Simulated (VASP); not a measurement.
Consider the following.

```
CELL_PARAMETERS angstrom
      3.64633     0.00000     0.00000
      0.00000     3.64633     0.00000
      0.00000     0.00000     3.64633
ATOMIC_POSITIONS crystal
  Cu 0.00000 0.50000 0.50000
  Cu 0.50000 0.00000 0.50000
  Cu 0.50000 0.50000 0.00000
  Au 0.00000 0.00000 0.00000
```

Computed with PBE GGA with D3 dispersion (zero damping), VASP's PBE PAW potentials (set 64) (plane waves; VASP). Run with 520 eV cut-off, 8×8×8 Γ-centred mesh, first-order Methfessel-Paxton smearing of 0.10 eV, potentials Cu Au.

Q: Give the stress tensor in GPa (positive for a compressed cell).

A: 
```
11.39   0.00   0.00
 0.00  11.39   0.00
 0.00   0.00  11.39
```
The pressure is its mean diagonal, 11.39 GPa.

The compound is Cu3Au in the L1_2 structure. This cell is one point of a volume scan, at 0.94 of the reference volume.
